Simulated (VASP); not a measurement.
Computed with PBEsol GGA, VASP's PBE PAW potentials (set 64) (plane waves; VASP).

Input for VASP

### KPOINTS
```
Automatic mesh
0
gamma
 14 14 14
```

### POSCAR
```
VN
1
    0.0000000000     2.0379495295     2.0583290248
    2.0583290248     0.0000000000     2.0583290248
    2.0583290248     2.0379495295     0.0000000000
V N
1 1
Direct
  0.0000000000   0.0000000000   0.0000000000
  0.5000000000   0.5000000000   0.5000000000
```

**INCAR**
```
SYSTEM  =  VN
PREC  =  Accurate; ENCUT  =  600; LREAL  =  .FALSE.
LASPH  =  .TRUE.
EDIFF  =  1E-7; NELM  =  100; ALGO  =  Normal
LMAXMIX  =  4
ISMEAR  =  1; SIGMA  =  0.1
GGA  =  PS
IBRION  =  2; NSW  =  30; ISIF  =  2
EDIFFG  =  -0.01
LWAVE  =  .FALSE.; LCHARG  =  .FALSE.
```

POTCAR, in this order: V_sv N (PBE.64 set). Program: vasp_std.

The run wrote:

File OSZICAR:
```
       N       E                     dE             d eps       ncg     rms          rms(c)
DAV:   1     0.157987954472E+03    0.15799E+03   -0.10891E+04  6344   0.174E+03
DAV:   2    -0.174101378824E+02   -0.17540E+03   -0.16971E+03  6839   0.451E+02
DAV:   3    -0.256299835536E+02   -0.82198E+01   -0.81047E+01  6823   0.100E+02
DAV:   4    -0.257593035864E+02   -0.12932E+00   -0.12913E+00  7229   0.119E+01
DAV:   5    -0.257608905327E+02   -0.15869E-02   -0.15868E-02  7103   0.119E+00    0.316E+01
DAV:   6    -0.216397359039E+02    0.41212E+01   -0.31523E+01  8257   0.742E+01    0.956E+00
DAV:   7    -0.207042878675E+02    0.93545E+00   -0.78661E+00  7490   0.362E+01    0.101E+01
DAV:   8    -0.206056822663E+02    0.98606E-01   -0.10480E+00  6693   0.157E+01    0.239E+00
DAV:   9    -0.205530627153E+02    0.52620E-01   -0.13812E-01  7246   0.584E+00    0.367E-01
DAV:  10    -0.205527046611E+02    0.35805E-03   -0.81699E-03  6609   0.112E+00    0.321E-01
DAV:  11    -0.205524082447E+02    0.29642E-03   -0.81207E-04  6559   0.417E-01    0.407E-02
DAV:  12    -0.205524168641E+02   -0.86195E-05   -0.31272E-05  6449   0.753E-02    0.472E-02
DAV:  13    -0.205524116220E+02    0.52421E-05   -0.16591E-05  6459   0.581E-02    0.283E-03
DAV:  14    -0.205524116066E+02    0.15415E-07   -0.39229E-07  6384   0.683E-03
   1 F= -.20552412E+02 E0= -.20552347E+02  d E =-.205524E+02
```

### OUTCAR
```
------------------------ aborting loop because EDIFF is reached ----------------------------------------
  FORCE on cell =-STRESS in cart. coord.  units (eV):
  Direction    XX          YY          ZZ          XY          YZ          ZX
  --------------------------------------------------------------------------------------
  Total       -0.8853083     -0.3748165     -0.8853083      0.0000000      0.0000000      0.0000000
  in kB      -82.1395055    -34.7757291    -82.1395055      0.0000000      0.0000000      0.0000000
  external PRESSURE =     -66.3515800 kB  Pullay stress =       0.0000000 kB
  volume of cell :       17.27
      direct lattice vectors                 reciprocal lattice vectors
     0.000000000  2.037949530  2.058329025    -0.242915488  0.245344643  0.242915488
     2.058329025  0.000000000  2.058329025     0.242915488 -0.245344643  0.242915488
     2.058329025  2.037949530  0.000000000     0.242915488  0.245344643 -0.242915488
  FREE ENERGIE OF THE ION-ELECTRON SYSTEM (eV)
  ---------------------------------------------------
  free  energy   TOTEN  =       -20.5524116066 eV

  energy  without entropy=      -20.5522176617  energy(sigma->0) =      -20.55234696

 reached required accuracy - stopping structural energy minimisation
```
(Selected blocks of OUTCAR.)

**OUTCAR**
```
 val. band max:       12.0465635244   @ k =   0.2857   0.2143   0.0714

 cond. band min:      12.0496175660   @ k =  -0.4286   0.2143   0.0714


 Fermi energy:        12.0495445351

 k-point     1 :       0.0000    0.0000    0.0000
  band No.  band energies     occupation
      1     -53.1381      2.00000
      2     -26.8788      2.00000
      3     -26.8696      2.00000
      4     -26.8696      2.00000
      5      -5.9962      2.00000
      6       9.7886      2.00000
      7       9.7886      2.00000
      8       9.8125      2.00000
      9      10.4277      2.00000
     10      10.4277      2.00000
     11      10.5152      2.00000
     12      11.4993      2.00000
     13      11.5550      2.00000

 k-point     2 :       0.0714    0.0000   -0.0000
  band No.  band energies     occupation
      1     -53.1341      2.00000
      2     -26.9008      2.00000
      3     -26.8771      2.00000
      4     -26.8723      2.00000
      5      -5.8884      2.00000
      6       9.0427      2.00000
      7       9.1792      2.00000
      8       9.2026      2.00000
      9      10.6035      2.00000
     10      10.6444      2.00000
     11      10.9199      2.00000
     12      12.0959      0.30057
     13      12.1588     -0.06448

 k-point     3 :       0.1429    0.0000   -0.0000
  band No.  band energies     occupation
      1     -53.1231      2.00000
      2     -26.9756      2.00000
      3     -26.8841      2.00000
      4     -26.8798      2.00000
      5      -5.5761      2.00000
      6       7.8247      2.00000
      7       8.2692      2.00000
      8       8.2884      2.00000
      9      10.8877      2.00000
     10      10.9189      2.00000
     11      11.3974      2.00000
     12      13.1905     -0.00000
     13      13.2655     -0.00000

 k-point     4 :       0.2143    0.0000    0.0000
  band No.  band energies     occupation
      1     -53.1071      2.00000
      2     -27.0831      2.00000
      3     -26.8933      2.00000
...
```

The compound is VN in the rock salt structure, which distorts at low temperature. This cell was strained or had an atom moved on purpose. The run is not spin-polarised, so no magnetic state was tried. VASP warned that the highest band is occupied, so more bands are needed.
